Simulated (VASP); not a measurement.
# W: interstitial H from one void to a neighbouring one

Aim: the barrier for one hop in W: interstitial H from one void to a neighbouring one.

Program: VASP 6.6.1. Level of theory: PBEsol; plane waves and PAW (W), in the first sound run; inputs show where later runs differ. Results are calculated unless marked as measured.

This is a report of a sequence of runs, with most program output left out.

### Step 1. The host crystal

It takes space group Im-3m (No. 229, cubic). The conventional cell has a = 3.160 Å, b = 3.160 Å, c = 3.160 Å, α = 90.00°, β = 90.00°, γ = 90.00°. W has 8 W at 2.74 Å nearest.

As a file:

```xyz
1
Lattice="-1.5800 1.5800 1.5800 1.5800 -1.5800 1.5800 1.5800 1.5800 -1.5800" Properties=species:S:1:pos:R:3 pbc="T T T"
W     0.0000    0.0000    0.0000
```

### Step 2. Relax the host

The later steps need the crystal at this functional's own lattice; a raised cutoff keeps the stress reliable while the cell changes.

File INCAR:

```
SYSTEM = W
PREC = Accurate
ENCUT = 350
EDIFF = 1E-06
NELM = 120
ISMEAR = 1
SIGMA = 0.15
LREAL = .FALSE.
ALGO = Normal
GGA = PS
NBANDS = 9
LASPH = .TRUE.
LORBIT = 11
LWAVE = .FALSE.
LCHARG = .FALSE.
KPAR = 6
IBRION = 2
NSW = 40
ISIF = 3
EDIFFG = -0.02
POTIM = 0.4
```

File POSCAR:

```
W
1.0
   -1.5800000000      1.5800000000      1.5800000000
    1.5800000000     -1.5800000000      1.5800000000
    1.5800000000      1.5800000000     -1.5800000000
W
1
Direct
    0.0000000000      0.0000000000      0.0000000000
```

File KPOINTS:

```
Automatic mesh
0
Gamma
15 15 15
0 0 0
```

Potentials, in the order of the species: W (PBE family, release 64).

Command:

```sh
> mpirun -np 6 vasp_std
```

Run time: 3.4 s. Hardware: 6 MPI ranks of Intel Xeon 6975P-C (Granite Rapids), shared host; peak memory 0.73 GiB.

The PAW data sets were made with PBE, which is usual practice but a small mismatch for other functionals. The data set W keeps the semicore shell frozen, which is cheaper and a little less accurate. The run keeps the 48 symmetry operations of its start, so it cannot find a distortion of lower symmetry.

Relaxation path:

| step | energy less that of the first step (eV) | largest force (eV/Å) | pressure (GPa) | volume (Å³) |
| --- | --- | --- | --- | --- |
| 1 | 0.0000 | 0.0000 | -5.18 | 15.78 |
| 2 | 0.0287 | 0.0000 | 16.28 | 14.86 |
| 3 | -0.0040 | 0.0000 | -0.08 | 15.54 |

| conventional cell, symmetrised | before | after | change |
| --- | --- | --- | --- |
| a (Å) | 3.160 | 3.144 | -0.5 % |
| b (Å) | 3.160 | 3.144 | -0.5 % |
| c (Å) | 3.160 | 3.144 | -0.5 % |
| volume (Å³/atom) | 15.78 | 15.54 | -1.5 % |

The relaxed structure:

```xyz
1
Lattice="-1.5719 1.5719 1.5719 1.5719 -1.5719 1.5719 1.5719 1.5719 -1.5719" Properties=species:S:1:pos:R:3 pbc="T T T"
W     0.0000    0.0000    0.0000
```

This step gave:

- electronic cycles: 22
- electrons: 6
- free energy (TOTEN): -13.88 eV
- energy at zero smearing: -13.88 eV
- Fermi energy: 7.856 eV
- metallic: yes

The run ended after 3 ionic steps, 0.004 eV below its first step, once forces and stress met EDIFFG = -0.02.

### Step 3. Relax the start

This step: PBEsol; plane waves and PAW (W, H) (VASP 6.6.1).

System of this step: HW54. The cell holds 55 atoms: 54 W and 1 H. Cell: a = 9.431 Å, b = 9.431 Å, c = 9.431 Å, α = 90.0°, β = 90.0°, γ = 90.0°. It derives from W. Nearest the centre at fractional (0.000, 0.125, 0.125): H55 at 0.56 Å, W12 at 1.64 Å, W1 at 1.65 Å, W6 at 1.68 Å, W5 at 2.28 Å, W4 at 2.29 Å, W14 at 2.75 Å, W34 at 3.18 Å.

A path needs two true minima; the start is relaxed with symmetry off.

File INCAR:

```
SYSTEM = HW54
PREC = Normal
ENCUT = 280
EDIFF = 1E-05
NELM = 120
ISMEAR = 1
SIGMA = 0.15
LREAL = Auto
ALGO = Fast
GGA = PS
NBANDS = 204
LASPH = .TRUE.
LORBIT = 11
LWAVE = .FALSE.
LCHARG = .FALSE.
KPAR = 6
IBRION = 2
NSW = 60
ISIF = 2
EDIFFG = -0.05
POTIM = 0.4
MAXMIX = 40
ISYM = 0
```

File POSCAR:

```
HW54
1.0
    9.4313817000      0.0000000000      0.0000000000
    0.0000000000      9.4313817000      0.0000000000
    0.0000000000      0.0000000000      9.4313817000
W H
54 1
Direct
    0.0007328389      0.0017423071      0.0007007183
    0.3305698841      0.0019198796      0.0009465730
    0.6655280144      0.0012323075      0.0007731050
    0.0006237315      0.3333936049      0.0011593487
   -0.0015617099     -0.0003454636      0.3323109607
    0.1679365680      0.1667509006      0.1660464887
    0.3316752338      0.3327879366      0.0000172661
    0.3327488953      0.0027441659      0.3354681728
    0.4942507629      0.1626608629      0.1662960485
    0.6657713781      0.3337863804      0.0004608486
    0.6711577133     -0.0023581291      0.3325325917
    0.8376651940      0.1680380522      0.1680727457
   -0.0010899917      0.6631717914      0.0003551224
    0.0002311731      0.3307306350      0.3318844965
    0.1665138923      0.4979965785      0.1664582774
    0.3335358127      0.6667421302     -0.0010736320
    0.0012590903      0.0018897909      0.6673470512
    0.1649315440      0.1682181939      0.4989366563
    0.3351976638      0.3310605223      0.3352725342
    0.4999574538      0.4973519280      0.1660010177
    0.6667813949      0.6672451426     -0.0020828086
    0.3309850601      0.0004232350      0.6656768868
    0.5004994085      0.1682772887      0.4965036144
    0.6672061171      0.3359302952      0.3327024038
    0.8316139361      0.5015951933      0.1672041203
    0.6685664585     -0.0007320576      0.6635243524
    0.8331000467      0.1657212524      0.5016441362
    0.0004106140      0.6632083203      0.3307988943
    0.1685408121      0.8347748294      0.1653089794
   -0.0000022241      0.3342782077      0.6676599556
    0.1685248084      0.5005438983      0.4997989089
    0.3327844253      0.6689054538      0.3285602166
    0.4997059703      0.8334033127      0.1636441001
    0.1673724246      0.1652855732      0.8351622165
    0.3330670052      0.3347523263      0.6692513221
    0.5008120328      0.4981429632      0.4967887661
    0.6703848581      0.6664306627      0.3318731762
    0.8336392420      0.8329274302      0.1684737026
    0.5000719474      0.1666958238      0.8318180098
    0.6676624234      0.3311409361      0.6680787386
    0.8365649648      0.4967667812      0.4947701635
    0.8346414741      0.1720696880      0.8312107920
   -0.0026522005      0.6679156225      0.6648838493
    0.1655935991      0.8325951223      0.5011281530
    0.1658071906      0.5005892728      0.8329589804
    0.3315421406      0.6659884495      0.6646512681
    0.5000138155      0.8309500850      0.4976824300
    0.5030896042      0.4998872186      0.8332190297
    0.6677514206      0.6657742057      0.6661820392
    0.8342348952      0.8339322187      0.4975416185
    0.8351005030      0.4987479354      0.8310938333
    0.1647571372      0.8325051506      0.8367841538
    0.4975071820      0.8336727870      0.8287999056
    0.8333300105      0.8352409359      0.8328314698
   -0.0013345975      0.0838242711      0.1681513945
```

File KPOINTS:

```
Automatic mesh
0
Monkhorst-Pack
2 2 2
0 0 0
```

PAW data sets: W and H (PBE family, release 64).

Command:

```sh
> mpirun -np 6 vasp_std
```

Elapsed: 2.8 min, on 6 MPI ranks; peak memory 2.5 GiB; 17 min of CPU time.

This run has no spin polarisation. Its electron count is odd, so without a moment it is a metal by construction.

The steps of the relaxation:

| step | energy less that of the first step (eV) | largest force (eV/Å) |
| --- | --- | --- |
| 1 | 0.0000 | 3.3222 |
| 2 | -0.7506 | 0.7215 |
| 3 | -0.7529 | 0.5490 |
| 4 | -0.8238 | 0.1573 |
| 5 | -0.8285 | 0.1212 |
| 6 | -0.8359 | 0.0599 |
| 7 | -0.8367 | 0.0629 |
| 8 | -0.8386 | 0.0373 |

The atoms that moved most (Å):

| atom | dx | dy | dz | length |
| --- | --- | --- | --- | --- |
| W12 | -0.104 | 0.020 | -0.019 | 0.108 |
| W1 | -0.008 | -0.050 | -0.071 | 0.087 |
| W5 | 0.016 | -0.034 | 0.071 | 0.080 |
| W9 | 0.055 | 0.039 | -0.002 | 0.068 |
| W6 | 0.053 | 0.033 | 0.002 | 0.062 |
| W41 | -0.029 | 0.030 | 0.043 | 0.060 |
| W52 | 0.024 | 0.001 | -0.046 | 0.052 |
| W42 | -0.017 | -0.047 | 0.012 | 0.052 |

This step gave:

```
electronic cycles       : 64
electrons               : 325
free energy (TOTEN)     : -751.7762 eV
energy at zero smearing : -751.7733 eV
Fermi energy            : 8.096 eV
```

The run ended after 8 ionic steps, 0.839 eV below its first step, once the forces on the free atoms met EDIFFG = -0.05.

### Step 4. Relax the end

The end state is relaxed in the same way, so that both ends share their errors.

INCAR is that of step 3.

File POSCAR:

```
HW54
1.0
    9.4313817000      0.0000000000      0.0000000000
    0.0000000000      9.4313817000      0.0000000000
    0.0000000000      0.0000000000      9.4313817000
W H
54 1
Direct
    0.0014073390      0.0041827887      0.0004435564
    0.3320770803     -0.0002671490     -0.0001537390
    0.6668972530     -0.0000636764      0.0003689087
   -0.0035431713      0.3350926279     -0.0012187806
   -0.0024877769      0.0013524024      0.3361268286
    0.1677121724      0.1670084179      0.1646898189
    0.3394227217      0.3351999922     -0.0024159656
    0.3316800487      0.0001844465      0.3300364015
    0.5003575943      0.1656931687      0.1692670717
    0.6687069927      0.3275838355      0.0000884337
    0.6632366974      0.0023530762      0.3336898153
    0.8344962710      0.1644079844      0.1705439994
    0.0042837273      0.6644087345      0.0007905843
   -0.0014277917      0.3332833514      0.3306494488
    0.1706260983      0.4979447773      0.1660387973
    0.3343967680      0.6652934624     -0.0005074812
   -0.0011952434     -0.0002830142      0.6641844373
    0.1657378779      0.1662279337      0.4992923073
    0.3334535489      0.3327117866      0.3349305784
    0.4993146372      0.4997102236      0.1652569447
    0.6655501498      0.6639852085      0.0011001250
    0.3309105324     -0.0015816482      0.6674284737
    0.5008536891      0.1658181913      0.4957179852
    0.6675583988      0.3338837584      0.3303382659
    0.8349668630      0.4985132617      0.1642784946
    0.6668696713     -0.0003784608      0.6670963471
    0.8299282160      0.1705096458      0.4987220142
   -0.0032649708      0.6679789711      0.3325809427
    0.1673555551      0.8326131664      0.1665399825
    0.0005211810      0.3317499961      0.6681059884
    0.1656702059      0.4981557588      0.5001633534
    0.3342770790      0.6661808856      0.3315042910
    0.5013143049      0.8296004152      0.1644806368
    0.1667504782      0.1637804313      0.8333926974
    0.3332169917      0.3352391830      0.6647267805
    0.4986727151      0.5007065384      0.4947885396
    0.6732405546      0.6651851219      0.3317856596
    0.8351594231      0.8332488667      0.1628932458
    0.5013294497      0.1684805639      0.8323791862
    0.6660695106      0.3343639025      0.6647395254
    0.8342629713      0.5004226284      0.4985687514
    0.8303812698      0.1661882515      0.8314769303
    0.0021235706      0.6669722113      0.6683251395
    0.1669521433      0.8338908362      0.4983395881
    0.1680833148      0.5037845956      0.8326766160
    0.3320763075      0.6663319613      0.6656460733
    0.4985124570      0.8336263840      0.4993830861
    0.5030512467      0.5000004276      0.8340202146
    0.6686855053      0.6660288898      0.6697133816
    0.8319916546      0.8316192097      0.4992233015
    0.8330900659      0.4970283926      0.8332589120
    0.1631306279      0.8362854742      0.8331615728
    0.4986386772      0.8314071296      0.8325181177
    0.8328602754      0.8311183642      0.8313828342
   -0.0003969196      0.1655623030      0.0853250099
```

KPOINTS is that of step 3.

Command:

```sh
> mpirun -np 6 vasp_std
```

Wall time 2.7 min (6 MPI ranks); peak memory 2.4 GiB; 16 min of CPU time.

The steps of the relaxation:

| step | energy less that of the first step (eV) | largest force (eV/Å) |
| --- | --- | --- |
| 1 | 0.0000 | 3.0474 |
| 2 | -0.7129 | 0.4870 |
| 3 | -0.7130 | 0.4902 |
| 4 | -0.7817 | 0.1381 |
| 5 | -0.7858 | 0.1245 |
| 6 | -0.7940 | 0.0561 |
| 7 | -0.7951 | 0.0618 |
| 8 | -0.7975 | 0.0460 |

The atoms that moved most (Å):

| atom | dx | dy | dz | length |
| --- | --- | --- | --- | --- |
| W1 | -0.012 | -0.100 | -0.043 | 0.110 |
| W12 | -0.078 | 0.017 | -0.007 | 0.080 |
| W6 | 0.057 | -0.007 | 0.048 | 0.075 |
| W4 | 0.037 | 0.042 | -0.030 | 0.063 |
| W37 | -0.060 | 0.010 | 0.007 | 0.062 |
| W10 | -0.019 | 0.055 | -0.011 | 0.059 |
| W52 | 0.040 | -0.038 | -0.013 | 0.056 |
| W7 | -0.051 | -0.017 | 0.013 | 0.056 |

This step gave:

| Quantity | Value |
| --- | --- |
| electronic cycles | 61 |
| free energy (TOTEN) | -751.7759 eV |
| energy at zero smearing | -751.7730 eV |

The run ended after 8 ionic steps, 0.797 eV below its first step, once the forces on the free atoms met EDIFFG = -0.05.

[end of part 1 of 2]

[Lines on the potential files, build, host, timing and source positions are cut from VASP's logs without a mark.]

[Logs are printed without paths, hosts, clocks, repeated set-up lines and the standing remarks that a program may print on its own settings, such as how far it seeks lower states.]

[Hosts, paths, dates, database ids (printed as entryN), source tags and the programs' standing remarks are cut or masked in the printed files.]

[Runs that stopped without an error message from VASP are left out.]
